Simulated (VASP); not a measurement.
These are PBE GGA, VASP's PBE PAW potentials (set 64) (plane waves; VASP) values and carry that method's errors.

A VASP calculation is set up with these files.

### INCAR
```
SYSTEM = Pm
PREC = Accurate; ENCUT = 300; LREAL = F
LASPH = T
EDIFF = 1E-6; NELM = 100; ALGO = Normal
LMAXMIX = 6
ISMEAR = 0; SIGMA = 0.272
GGA = PE
ISPIN = 2
ISIF = 2
LWAVE = F; LCHARG = F; LORBIT = 11
```

File KPOINTS:
```
Automatic mesh
0
Gamma
3 3 1
0 0 0
```

**POSCAR**
```
Pm
11.9560380
  0.3115641653   0.0000000000   0.0000000000
 -0.1557821245   0.2698224947   0.0000000000
  0.0000000000   0.0000000000   1.0000000000
Pm
4
Cartesian
  0.0000000000   0.0000000000   0.0000000000
  0.0000000000   0.0000000000   0.5000000000
 -0.0000001837   0.1798817531   0.2500000000
  0.1557822245   0.0899407416   0.7500000000
```

POTCAR, in this order: Pm (PBE.64 set). Program: vasp_std. The INCAR's line for the spin-polarised start is left out here.

Output of the run:

### OSZICAR
```
...
DAV:  12    -0.304440739579E+02    0.50119E-02   -0.79717E+00   928   0.857E+00    0.290E+01
DAV:  13    -0.300192796098E+02    0.42479E+00   -0.57959E+00   984   0.100E+01    0.114E+01
DAV:  14    -0.301906065658E+02   -0.17133E+00   -0.20246E+00   984   0.435E+00    0.837E+00
DAV:  15    -0.303936707384E+02   -0.20306E+00   -0.12963E+00   928   0.384E+00    0.713E+00
DAV:  16    -0.307703924220E+02   -0.37672E+00   -0.18030E+00  1008   0.364E+00    0.169E+01
DAV:  17    -0.308253386415E+02   -0.54946E-01   -0.60193E-01   936   0.209E+00    0.175E+01
DAV:  18    -0.306178751519E+02    0.20746E+00   -0.20921E+00   896   0.525E+00    0.977E+00
DAV:  19    -0.306667515318E+02   -0.48876E-01   -0.33191E-01  1024   0.192E+00    0.983E+00
DAV:  20    -0.307234444069E+02   -0.56693E-01   -0.12943E-01   944   0.113E+00    0.100E+01
DAV:  21    -0.307409630102E+02   -0.17519E-01   -0.11247E-01   920   0.943E-01    0.935E+00
DAV:  22    -0.307456407625E+02   -0.46778E-02   -0.83251E-02   888   0.555E-01    0.950E+00
DAV:  23    -0.307022766630E+02    0.43364E-01   -0.14646E-01   936   0.138E+00    0.870E+00
DAV:  24    -0.307445006482E+02   -0.42224E-01   -0.16697E-01   920   0.111E+00    0.872E+00
DAV:  25    -0.308457404527E+02   -0.10124E+00   -0.35457E-01   928   0.192E+00    0.113E+01
DAV:  26    -0.308900285966E+02   -0.44288E-01   -0.20733E-01   948   0.131E+00    0.987E+00
DAV:  27    -0.309874259964E+02   -0.97397E-01   -0.45936E-01   896   0.209E+00    0.950E+00
DAV:  28    -0.310696422342E+02   -0.82216E-01   -0.19445E-01   936   0.172E+00    0.744E+00
DAV:  29    -0.311017338575E+02   -0.32092E-01   -0.75469E-02   920   0.930E-01    0.721E+00
DAV:  30    -0.310587416577E+02    0.42992E-01   -0.92827E-02   856   0.141E+00    0.905E+00
DAV:  31    -0.311205749267E+02   -0.61833E-01   -0.45479E-02   880   0.935E-01    0.985E+00
DAV:  32    -0.311850964770E+02   -0.64522E-01   -0.68696E-01   904   0.284E+00    0.947E+00
DAV:  33    -0.312586420690E+02   -0.73546E-01   -0.64415E-01   904   0.281E+00    0.883E+00
DAV:  34    -0.313293468213E+02   -0.70705E-01   -0.12638E-01   940   0.183E+00    0.710E+00
DAV:  35    -0.312975591233E+02    0.31788E-01   -0.15383E-01   952   0.229E+00    0.385E+00
DAV:  36    -0.312999038216E+02   -0.23447E-02   -0.90069E-02   924   0.100E+00    0.224E+00
DAV:  37    -0.313087016536E+02   -0.87978E-02   -0.53677E-02  1000   0.668E-01    0.131E+00
DAV:  38    -0.313173175007E+02   -0.86158E-02   -0.36843E-02   944   0.639E-01    0.145E+00
DAV:  39    -0.313355957806E+02   -0.18278E-01   -0.72543E-02   888   0.930E-01    0.182E+00
DAV:  40    -0.313336903303E+02    0.19055E-02   -0.19171E-02   932   0.547E-01    0.166E+00
DAV:  41    -0.313389375712E+02   -0.52472E-02   -0.16366E-02   912   0.357E-01    0.211E+00
DAV:  42    -0.313422900261E+02   -0.33525E-02   -0.24037E-02   972   0.203E-01    0.233E+00
DAV:  43    -0.313423829493E+02   -0.92923E-04   -0.31902E-03  1008   0.118E-01    0.240E+00
DAV:  44    -0.313423112598E+02    0.71690E-04   -0.14496E-03   768   0.496E-02    0.243E+00
DAV:  45    -0.313437109496E+02   -0.13997E-02   -0.20195E-03   896   0.114E-01    0.267E+00
DAV:  46    -0.313435284159E+02    0.18253E-03   -0.86474E-04   936   0.488E-02    0.269E+00
DAV:  47    -0.313432655194E+02    0.26290E-03   -0.48583E-04   720   0.267E-02    0.270E+00
DAV:  48    -0.313434185775E+02   -0.15306E-03   -0.58815E-04   928   0.943E-02    0.262E+00
DAV:  49    -0.313411685692E+02    0.22500E-02   -0.32325E-03   960   0.240E-01    0.206E+00
DAV:  50    -0.313403254507E+02    0.84312E-03   -0.14425E-03   936   0.150E-01    0.184E+00
DAV:  51    -0.313420659240E+02   -0.17405E-02   -0.14345E-03   944   0.206E-01    0.203E+00
DAV:  52    -0.313406946188E+02    0.13713E-02   -0.16671E-03   928   0.180E-01    0.178E+00
DAV:  53    -0.313376111227E+02    0.30835E-02   -0.39102E-03   896   0.222E-01    0.144E+00
DAV:  54    -0.313386572687E+02   -0.10461E-02   -0.12388E-03   964   0.167E-01    0.154E+00
DAV:  55    -0.313397867198E+02   -0.11295E-02   -0.40182E-04   936   0.117E-01    0.155E+00
DAV:  56    -0.313409565351E+02   -0.11698E-02   -0.10605E-03   908   0.200E-01    0.150E+00
DAV:  57    -0.313398206093E+02    0.11359E-02   -0.81837E-04   932   0.128E-01    0.126E+00
DAV:  58    -0.313407158024E+02   -0.89519E-03   -0.10388E-03   896   0.176E-01    0.117E+00
DAV:  59    -0.313405813153E+02    0.13449E-03   -0.10399E-03   948   0.155E-01    0.975E-01
DAV:  60    -0.313400797078E+02    0.50161E-03   -0.10200E-03   976   0.125E-01    0.703E-01
DAV:  61    -0.313397446617E+02    0.33505E-03   -0.22758E-03   912   0.187E-01    0.283E-01
DAV:  62    -0.313400280917E+02   -0.28343E-03   -0.77596E-04   952   0.112E-01    0.245E-01
DAV:  63    -0.313400744379E+02   -0.46346E-04   -0.68439E-04   984   0.652E-02    0.134E-01
DAV:  64    -0.313401108801E+02   -0.36442E-04   -0.26074E-04   896   0.400E-02    0.954E-02
DAV:  65    -0.313401284062E+02   -0.17526E-04   -0.13796E-04   760   0.235E-02    0.805E-02
DAV:  66    -0.313401345800E+02   -0.61738E-05   -0.16895E-04   848   0.318E-02    0.986E-02
DAV:  67    -0.313401550827E+02   -0.20503E-04   -0.12254E-04   740   0.240E-02    0.782E-02
DAV:  68    -0.313401635026E+02   -0.84199E-05   -0.13090E-04   768   0.193E-02    0.512E-02
DAV:  69    -0.313401755546E+02   -0.12052E-04   -0.13563E-04   536   0.139E-02    0.404E-02
DAV:  70    -0.313401901436E+02   -0.14589E-04   -0.16051E-04   656   0.118E-02    0.213E-02
DAV:  71    -0.313402070768E+02   -0.16933E-04   -0.17965E-04   496   0.126E-02    0.123E-02
DAV:  72    -0.313402271098E+02   -0.20033E-04   -0.20211E-04   400   0.910E-03    0.666E-03
DAV:  73    -0.313402507384E+02   -0.23629E-04   -0.23373E-04   360   0.947E-03    0.576E-03
DAV:  74    -0.313402765401E+02   -0.25802E-04   -0.25738E-04   340   0.657E-03    0.766E-03
DAV:  75    -0.313403069355E+02   -0.30395E-04   -0.29011E-04   348   0.744E-03    0.112E-02
DAV:  76    -0.313403387186E+02   -0.31783E-04   -0.31655E-04   348   0.589E-03    0.180E-02
DAV:  77    -0.313403744588E+02   -0.35740E-04   -0.34844E-04   348   0.605E-03    0.207E-02
DAV:  78    -0.313404128520E+02   -0.38393E-04   -0.37407E-04   348   0.625E-03    0.329E-02
DAV:  79    -0.313404535313E+02   -0.40679E-04   -0.40369E-04   348   0.687E-03    0.346E-02
DAV:  80    -0.313404963007E+02   -0.42769E-04   -0.42443E-04   332   0.420E-03    0.452E-02
DAV:  81    -0.313405430186E+02   -0.46718E-04   -0.45726E-04   324   0.519E-03    0.507E-02
DAV:  82    -0.313405901636E+02   -0.47145E-04   -0.46542E-04   324   0.423E-03    0.638E-02
DAV:  83    -0.313406376607E+02   -0.47497E-04   -0.47003E-04   324   0.511E-03    0.690E-02
DAV:  84    -0.313406844959E+02   -0.46835E-04   -0.46937E-04   324   0.411E-03    0.808E-02
DAV:  85    -0.313407321318E+02   -0.47636E-04   -0.47259E-04   324   0.495E-03    0.873E-02
DAV:  86    -0.313407763823E+02   -0.44251E-04   -0.44890E-04   348   0.592E-03    0.977E-02
DAV:  87    -0.313408189790E+02   -0.42597E-04   -0.43031E-04   348   0.532E-03    0.103E-01
DAV:  88    -0.313408593573E+02   -0.40378E-04   -0.40744E-04   324   0.412E-03    0.113E-01
DAV:  89    -0.313408980143E+02   -0.38657E-04   -0.38953E-04   324   0.479E-03    0.119E-01
DAV:  90    -0.313409350986E+02   -0.37084E-04   -0.37658E-04   324   0.390E-03    0.129E-01
DAV:  91    -0.313409682209E+02   -0.33122E-04   -0.34728E-04   388   0.499E-03    0.132E-01
DAV:  92    -0.313409987998E+02   -0.30579E-04   -0.31184E-04   324   0.380E-03    0.141E-01
DAV:  93    -0.313410269674E+02   -0.28168E-04   -0.29004E-04   324   0.411E-03    0.145E-01
DAV:  94    -0.313410519412E+02   -0.24974E-04   -0.25975E-04   324   0.335E-03    0.152E-01
DAV:  95    -0.313410750370E+02   -0.23096E-04   -0.23961E-04   312   0.382E-03    0.156E-01
DAV:  96    -0.313410958072E+02   -0.20770E-04   -0.21502E-04   312   0.306E-03    0.161E-01
DAV:  97    -0.313411134135E+02   -0.17606E-04   -0.18520E-04   312   0.339E-03    0.164E-01
DAV:  98    -0.313411298554E+02   -0.16442E-04   -0.16988E-04   312   0.267E-03    0.169E-01
DAV:  99    -0.313411432591E+02   -0.13404E-04   -0.14704E-04   312   0.321E-03    0.171E-01
DAV: 100    -0.313411557273E+02   -0.12468E-04   -0.12759E-04   312   0.256E-03
   1 F= -.31341156E+02 E0= -.31059071E+02  d E =-.564170E+00  mag=    22.5401
```

**OUTCAR**
```
------------------------ aborting loop EDIFF was not reached (unconverged)  ----------------------------
  FORCE on cell =-STRESS in cart. coord.  units (eV):
  Direction    XX          YY          ZZ          XY          YZ          ZX
  --------------------------------------------------------------------------------------
  Total       -1.6054620     -1.6054621     -0.3232317      0.0000002      0.0000000     -0.0000000
  in kB      -17.9028877    -17.9028894     -3.6044339      0.0000028      0.0000000     -0.0000000
  external PRESSURE =     -13.1367370 kB  Pullay stress =       0.0000000 kB
  volume of cell :      143.68
      direct lattice vectors                 reciprocal lattice vectors
     3.725073000  0.000000000  0.000000000     0.268451115  0.154990358  0.000000000
    -1.862537000  3.226008000  0.000000000     0.000000000  0.309980632  0.000000000
     0.000000000  0.000000000 11.956038000     0.000000000  0.000000000  0.083639748
 POSITION                                       TOTAL-FORCE (eV/Angst)
 -----------------------------------------------------------------------------------
      0.00000      0.00000      0.00000        -0.000000      0.000000      0.000000
      0.00000      0.00000      5.97802        -0.000000      0.000000      0.000000
     -0.00000      2.15067      2.98901        -0.000000      0.000000      0.000000
      1.86254      1.07533      8.96703         0.000000     -0.000000      0.000000
 -----------------------------------------------------------------------------------
    total drift:                                0.000000     -0.000000      0.000000
  FREE ENERGIE OF THE ION-ELECTRON SYSTEM (eV)
  ---------------------------------------------------
  free  energy   TOTEN  =       -31.3411557273 eV

  energy  without entropy=      -30.7769855583  energy(sigma->0) =      -31.05907064

 total charge

# of ion       s       p       d       f       tot
--------------------------------------------------
    1        2.037   5.532   0.476   4.401  12.446
    2        2.037   5.532   0.476   4.401  12.446
    3        2.035   5.531   0.469   4.410  12.445
    4        2.035   5.531   0.469   4.410  12.445
--------------------------------------------------
tot          8.144  22.127   1.889  17.623  49.783

 magnetization (x)

# of ion       s       p       d       f       tot
--------------------------------------------------
    1       -0.003   0.025   0.277   4.394   4.693
    2       -0.003   0.025   0.277   4.394   4.693
    3       -0.004   0.025   0.278   4.404   4.703
    4       -0.004   0.025   0.278   4.404   4.703
--------------------------------------------------
tot         -0.013   0.099   1.109  17.596  18.792
```
(Selected blocks of OUTCAR.)

**stdout**
```
...
 -----------------------------------------------------------------------------
|                                                                             |
|           W    W    AA    RRRRR   N    N  II  N    N   GGGG   !!!           |
|           W    W   A  A   R    R  NN   N  II  NN   N  G    G  !!!           |
|           W    W  A    A  R    R  N N  N  II  N N  N  G       !!!           |
|           W WW W  AAAAAA  RRRRR   N  N N  II  N  N N  G  GGG   !            |
|           WW  WW  A    A  R   R   N   NN  II  N   NN  G    G                |
|           W    W  A    A  R    R  N    N  II  N    N   GGGG   !!!           |
|                                                                             |
|     The electronic self-consistency was not achieved in the given           |
|     number of steps (NELM). The forces and other quantities evaluated       |
|     might not be reliable so examine the results carefully. If you find     |
|     spurious results, we suggest increasing NELM, if you were close to      |
|     convergence or switching to a different ALGO or adjusting the           |
|     density mixing parameters otherwise.                                    |
|                                                                             |
 -----------------------------------------------------------------------------

 -----------------------------------------------------------------------------
|                                                                             |
|           W    W    AA    RRRRR   N    N  II  N    N   GGGG   !!!           |
|           W    W   A  A   R    R  NN   N  II  NN   N  G    G  !!!           |
|           W    W  A    A  R    R  N N  N  II  N N  N  G       !!!           |
|           W WW W  AAAAAA  RRRRR   N  N N  II  N  N N  G  GGG   !            |
|           WW  WW  A    A  R   R   N   NN  II  N   NN  G    G                |
|           W    W  A    A  R    R  N    N  II  N    N   GGGG   !!!           |
|                                                                             |
|     Your highest band is occupied at some k-points! Unless you are          |
|     performing a calculation for an insulator or semiconductor, without     |
|     unoccupied bands, you have included TOO FEW BANDS!! Please increase     |
|     the parameter NBANDS in file INCAR to ensure that the highest band      |
|     is unoccupied at all k-points. It is always recommended to include      |
|     a few unoccupied bands to accelerate the convergence of                 |
|     molecular-dynamics runs (even for insulators or semiconductors),        |
|     since the presence of unoccupied bands improves wavefunction            |
|     prediction and helps to suppress 'band-crossings'.                      |
|                                                                             |
 -----------------------------------------------------------------------------

   1 F= -.31341156E+02 E0= -.31059071E+02  d E =-.564170E+00  mag=    22.5401
```

Convergence was not reached.

At this cut-off the stress carries a Pulay error, which pulls relaxed volumes low.  The run has a spin-polarised start.

The structure comes from a computed database's Pm entry; how it stands against other phases isn't given here. The cell was not relaxed at this level. The k-mesh is coarse (spacing up to 0.65 per Å, 2π included), so the numbers may not be converged in it. The run is one of a series of settings (KPOINTS 3×3×1 Γ-centred mesh against the base run), some of them coarse on purpose. VASP warned that the highest band is occupied, so more bands are needed.
